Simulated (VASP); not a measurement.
The input files of a VASP run:

**INCAR**
```
SYSTEM = Tb
PREC = Accurate
ENCUT = 400
EDIFF = 1E-6
NELM = 100
ALGO = Normal
LREAL = .FALSE.
LASPH = .TRUE.
ISMEAR = 1
SIGMA = 0.1
GGA = PE
LMAXMIX = 6
LWAVE = .FALSE.
LCHARG = .FALSE.
ISIF = 2
```

**KPOINTS**
```
Automatic mesh
0
Monkhorst-Pack
9 8 2
0 0 0
```

POSCAR:
```
Tb
1
    1.8000000000    -3.1176910000     0.0000000000
    1.8000000000     3.1176910000     0.0000000000
    0.0000000000     0.0000000000     5.6900000000
Tb
2
Direct
  0.3333330000   0.6666670000   0.2500000000
  0.6666670000   0.3333330000   0.7500000000
```

POTCAR, in this order: Tb_3 (PBE.64 set). Program: vasp_std.

The resulting files:

### standard output
```
 POSCAR found type information on POSCAR Tb
 POSCAR found :  1 types and       2 ions
 Reading from existing POTCAR
 Reading from existing POTCAR
 LDA part: xc-table for (Slater+PW92), standard interpolation

 -----------------------------------------------------------------------------
|                                                                             |
|           W    W    AA    RRRRR   N    N  II  N    N   GGGG   !!!           |
|           W    W   A  A   R    R  NN   N  II  NN   N  G    G  !!!           |
|           W    W  A    A  R    R  N N  N  II  N N  N  G       !!!           |
|           W WW W  AAAAAA  RRRRR   N  N N  II  N  N N  G  GGG   !            |
|           WW  WW  A    A  R   R   N   NN  II  N   NN  G    G                |
|           W    W  A    A  R    R  N    N  II  N    N   GGGG   !!!           |
|                                                                             |
|     Your reciprocal lattice and k-lattice belong to different lattice       |
|     classes:                                                                |
|                                                                             |
|        The reciprocal lattice is hexagonal,                                 |
|        whereas your k-lattice is simple monoclinic.                         |
|                                                                             |
|     Results are often still useful ...                                      |
|                                                                             |
 -----------------------------------------------------------------------------

 POSCAR, INCAR and KPOINTS ok, starting setup
 WAVECAR not read
 entering main loop
       N       E                     dE             d eps       ncg     rms          rms(c)
DAV:   1     0.360269119631E+02    0.36027E+02   -0.78537E+03   936   0.102E+03
DAV:   2    -0.736908189434E+01   -0.43396E+02   -0.42260E+02  1056   0.225E+02
DAV:   3    -0.907196269051E+01   -0.17029E+01   -0.16063E+01  1261   0.279E+01
DAV:   4    -0.910536002826E+01   -0.33397E-01   -0.33148E-01  1046   0.413E+00
DAV:   5    -0.910620636157E+01   -0.84633E-03   -0.84603E-03  1344   0.527E-01    0.237E+01
DAV:   6    -0.910698402030E+01   -0.77766E-03   -0.22025E-02  1124   0.125E+00    0.142E+01
DAV:   7    -0.911520293388E+01   -0.82189E-02   -0.40810E-02  1147   0.171E+00    0.225E-01
DAV:   8    -0.911486251482E+01    0.34042E-03   -0.22147E-03  1041   0.382E-01    0.584E-02
DAV:   9    -0.911487022116E+01   -0.77063E-05   -0.20590E-04  1181   0.114E-01    0.296E-02
DAV:  10    -0.911486448158E+01    0.57396E-05   -0.30642E-05  1041   0.410E-02    0.373E-02
DAV:  11    -0.911486537974E+01   -0.89816E-06   -0.41781E-06  1021   0.154E-02
   1 F= -.91148654E+01 E0= -.91142781E+01  d E =-.176169E-02
```

**OUTCAR**
```
------------------------ aborting loop because EDIFF is reached ----------------------------------------
  FORCE on cell =-STRESS in cart. coord.  units (eV):
  Direction    XX          YY          ZZ          XY          YZ          ZX
  --------------------------------------------------------------------------------------
  Total        0.2152879      0.2152878      0.5411179      0.0000000      0.0000000     -0.0000000
  in kB        5.4011016      5.4011000     13.5754620      0.0000000      0.0000000     -0.0000000
  external PRESSURE =       8.1258879 kB  Pullay stress =       0.0000000 kB
  volume of cell :       63.86
      direct lattice vectors                 reciprocal lattice vectors
     1.800000000 -3.117691000  0.000000000     0.277777778 -0.160375098  0.000000000
     1.800000000  3.117691000  0.000000000     0.277777778  0.160375098  0.000000000
     0.000000000  0.000000000  5.690000000     0.000000000  0.000000000  0.175746924
 POSITION                                       TOTAL-FORCE (eV/Angst)
 -----------------------------------------------------------------------------------
      1.80000      1.03923      1.42250        -0.000000      0.000000      0.000000
      1.80000     -1.03923      4.26750         0.000000     -0.000000      0.000000
 -----------------------------------------------------------------------------------
    total drift:                                0.000003      0.000108      0.000002
  FREE ENERGIE OF THE ION-ELECTRON SYSTEM (eV)
  ---------------------------------------------------
  free  energy   TOTEN  =        -9.1148653797 eV

  energy  without entropy=       -9.1131036866  energy(sigma->0) =       -9.11427815
```
(Selected blocks of OUTCAR.)

**Question.** Read input and log: which fault does this run have?
(A) POTCAR lists the elements in another order than POSCAR
(B) the mesh has unequal divisions along equivalent axes and breaks the lattice's symmetry
(C) ISPIN is misspelt, so the run is not spin-polarised
(D) ALGO = VeryFast starts from random orbitals with almost no delay (NELMDL = -1)

**Answer.** B, the mesh has unequal divisions along equivalent axes and breaks the lattice's symmetry. The run ends without an error. Against the sound run, the energy per atom (σ→0) rises by 0.003 eV/atom; the pressure goes up by 0.44 GPa. These shifts also include the coarser sampling along c (2 divisions instead of 5) and the changed mesh centring.

To mend it, correct KPOINTS.
**KPOINTS**
```
Automatic mesh
0
Gamma
9 9 5
0 0 0
```
The mended run (PBE GGA, plane waves, VASP's PBE PAW potentials (set 64)) converges, and its OSZICAR ends with
```
   1 F= -.91178765E+01 E0= -.91194572E+01  d E =0.474209E-02
```

The compound is Tb in the hcp structure. The cell was not relaxed at this level. The 4f electrons are frozen in the core of the lanthanide potential, so the 4f levels and their magnetism are missing, and both runs are without spin polarisation.
